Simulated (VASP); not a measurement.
# CoP (Fm-3m) in VASP: a series of runs, part 2 of 2

VASP 6.6.1. Earlier steps stand in the parts before.

## (3) Single point, r2SCAN, collinear spin, ferromagnetic start

POSCAR

```
CoP
1.0
    0.0000000000      2.3107900000      2.3107900000
    2.3107900000      0.0000000000      2.3107900000
    2.3107900000      2.3107900000      0.0000000000
Co P
1 1
Direct
    0.5000000000      0.5000000000      0.5000000000
    0.0000000000      0.0000000000      0.0000000000
```

INCAR.step1

```
PREC = Accurate ; ENCUT = 660
ISMEAR = -1 ; SIGMA = 0.05
LREAL = F ; LASPH = T
NELM = 200 ; ISPIN = 2
MAGMOM = 2 0 ; LMAXMIX = 4
NBANDS = 18 ; GGA = PE
ALGO = Normal ; EDIFF = 1E-5
LWAVE = T ; LCHARG = F
GGA_COMPAT = F
```

INCAR.step2

```
PREC = Accurate ; ENCUT = 660
EDIFF = 1E-6 ; ISMEAR = -1
SIGMA = 0.05 ; LREAL = F
LASPH = T ; NELM = 200
ALGO = Normal ; ISIF = 2
LWAVE = F ; LCHARG = F
ISPIN = 2 ; MAGMOM = 2 0
LORBIT = 11 ; LMAXMIX = 4
METAGGA = R2SCAN ; LMIXTAU = T
NBANDS = 18 ; ISTART = 1
GGA_COMPAT = F
```

KPOINTS

```
regular mesh
0
Gamma
  6 6 6
```

Potentials or basis: VASP PAW PBE potentials, release 64 (Co, P).

Run with:

```sh
> cat potpaw_PBE.64/Co/POTCAR potpaw_PBE.64/P/POTCAR > POTCAR
> cp INCAR.step1 INCAR
> mpirun -np 1 vasp_std > vasp.out
> cp INCAR.step2 INCAR
> mpirun -np 1 vasp_std > vasp.out
```

OUTCAR:

```text
PREC = Accurate
   ENCUT = 660
   EDIFF = 1E-6
   ISMEAR = -1
   LREAL = F
   LASPH = T
   NELM = 200
   ISIF = 2
   ISPIN = 2
   LORBIT = 11
   METAGGA = R2SCAN
   ISTART = 1

 ion  position               nearest neighbor table
   1  0.500  0.500  0.500-   2 2.31   2 2.31   2 2.31   2 2.31   2 2.31   2 2.31
   2  0.000  0.000  0.000-   1 2.31   1 2.31   1 2.31   1 2.31   1 2.31   1 2.31

  LATTYP: Found a face centered cubic cell.
 ALAT       =     4.6215800000

  Lattice vectors:

 A1 = (   0.0000000000,   2.3107900000,   2.3107900000)
 A2 = (   2.3107900000,   0.0000000000,   2.3107900000)
 A3 = (   2.3107900000,   2.3107900000,   0.0000000000)

Analysis of symmetry for initial positions (statically):
=====================================================================
 Subroutine PRICEL returns:
 Original cell was already a primitive cell.

 Routine SETGRP: Setting up the symmetry group for a
 face centered cubic supercell.

 Subroutine GETGRP returns: Found 48 space group operations
 (whereof 48 operations were pure point group operations)
 out of a pool of 48 trial point group operations.

The static configuration has the point symmetry O_h .

Analysis of symmetry for dynamics (positions and initial velocities):
=====================================================================
 Subroutine PRICEL returns:
 Original cell was already a primitive cell.

 Routine SETGRP: Setting up the symmetry group for a
 face centered cubic supercell.

 Subroutine GETGRP returns: Found 48 space group operations
 (whereof 48 operations were pure point group operations)
 out of a pool of 48 trial point group operations.

The dynamic configuration has the point symmetry O_h .

Analysis of structural, dynamic, and magnetic symmetry:
=====================================================================
 Subroutine PRICEL returns:
[... 141 lines left out ...]
  ext. energy  EPLUGINS =         0.00000000
  ---------------------------------------------------
  free energy    TOTEN  =       -22.08984343 eV

  energy without entropy =      -22.06894481  energy(sigma->0) =      -22.07939412

 E-fermi :   9.9823     XC(G=0): -13.1092

 val. band max:        9.9808715192   @ k =   0.5000   0.3333   0.1667
 cond. band min:       9.9894011644   @ k =  -0.3333   0.3333   0.0000
 fundamental gap:      0.0085296452
 Fermi energy:         9.9823012236

 spin component 1

 k-point     1 :       0.0000    0.0000    0.0000
  band No.  band energies     occupation
      1      -4.8741      1.00000
      2       7.7761      1.00000
      3       7.7761      1.00000
      4       7.7761      1.00000
      5       8.0931      1.00000
      6       8.0931      1.00000
[... 312 lines left out ...]
      4       5.9457      1.00000
      5       8.9286      1.00000
      6       9.0606      1.00000
[... 10 lines left out ...]
     17      32.6763      0.00000
     18      37.0441      0.00000
 Fermi energy:         9.9823012236

 spin component 2

 k-point     1 :       0.0000    0.0000    0.0000
  band No.  band energies     occupation
      1      -4.8732      1.00000
      2       7.7826      1.00000
      3       7.7826      1.00000
      4       7.7826      1.00000
      5       8.1017      1.00000
      6       8.1017      1.00000
[... 313 lines left out ...]
      5       8.9338      1.00000
      6       9.0683      1.00000
[... 10 lines left out ...]
     17      32.6788      0.00000
     18      37.0463      0.00000

------------------------ aborting loop because EDIFF is reached ----------------------------------------

  FORCE on cell =-STRESS in cart. coord.  units (eV):
  Direction    XX          YY          ZZ          XY          YZ          ZX
  --------------------------------------------------------------------------------------
  -------------------------------------------------------------------------------------
  Total       -0.2691486     -0.2691486     -0.2691486     -0.0000000     -0.0000000      0.0000000
  in kB      -17.4739595    -17.4739595    -17.4739595     -0.0000000     -0.0000000      0.0000000
  external PRESSURE =     -17.4739595 kB  Pullay stress =       0.0000000 kB

 VOLUME and BASIS-vectors are now :
 -----------------------------------------------------------------------------
  energy-cutoff  :      660.00
  volume of cell :       24.68
      direct lattice vectors                 reciprocal lattice vectors
     0.000000000  2.310790000  2.310790000    -0.216376218  0.216376218  0.216376218
     2.310790000  0.000000000  2.310790000     0.216376218 -0.216376218  0.216376218
     2.310790000  2.310790000  0.000000000     0.216376218  0.216376218 -0.216376218

 POSITION                                       TOTAL-FORCE (eV/Angst)
 -----------------------------------------------------------------------------------
      2.31079      2.31079      2.31079        -0.000000     -0.000000     -0.000000
      0.00000      0.00000      0.00000         0.000000      0.000000      0.000000
 -----------------------------------------------------------------------------------
    total drift:                                0.000000      0.000000      0.000000

  FREE ENERGIE OF THE ION-ELECTRON SYSTEM (eV)
  ---------------------------------------------------
  free  energy   TOTEN  =       -22.0898434331 eV

  energy  without entropy=      -22.0689448091  energy(sigma->0) =      -22.07939412

 total charge

# of ion       s       p       d       tot
------------------------------------------
    1        0.479   0.497   7.517   8.494
    2        1.031   1.453   0.000   2.484
--------------------------------------------------
tot          1.510   1.950   7.517  10.978

 magnetization (x)

# of ion       s       p       d       tot
------------------------------------------
    1        0.000   0.000   0.007   0.008
    2        0.000   0.000   0.000   0.000
--------------------------------------------------
tot          0.000   0.001   0.007   0.008
```

Wall time 81 s (1 thread of Intel Xeon 8481C, shared host); peak memory 0.19 GiB.

Results:

| Item | Value |
| --- | --- |
| Free energy | -22.0898 eV |
| Pressure | -1.7 GPa |
| Band gap on the k mesh | zero (filled and empty bands overlap) |
| Net moment | 0.01 μB per cell |
| Valence electrons inside the program's atomic spheres | Co 8.49; P 2.48 |

Levels at points of the mesh, in eV from the Fermi level:
Spin up:
```csv
k point,band 5,band 6,band 7,band 8,band 9,band 10
"(0.00, 0.00, 0.00)",-1.89,-1.89,1.58,1.58,1.58,10.80
"(0.50, 0.00, 0.00)",-1.13,-1.13,-0.57,4.76,4.76,6.06
"(0.50, 0.50, 0.00)",-1.92,-1.40,-0.92,-0.92,0.21,3.82
```
Spin down:
| k point | band 4 | band 5 | band 6 | band 7 | band 8 | band 9 | band 10 | band 11 |
| --- | --- | --- | --- | --- | --- | --- | --- | --- |
| (0.00, 0.00, 0.00) | -2.20 | -1.88 | -1.88 | 1.58 | 1.58 | 1.58 | 10.80 | 10.96 |
| (0.50, 0.00, 0.00) | -3.88 | -1.12 | -1.12 | -0.56 | 4.76 | 4.76 | 6.06 | 7.02 |
| (0.50, 0.50, 0.00) | -1.92 | -1.92 | -1.39 | -0.92 | -0.92 | 0.22 | 3.82 | 7.33 |

Caveat: the k points lie up to 0.39 Å⁻¹ apart, too coarse for converged energies and pressures of a metal; the moments typed at the start vanished in this run; the PAW data sets were made with another functional, which shifts forces and pressure a little.

The gap in the log of VASP goes by the Fermi energy; the results here count the filled bands.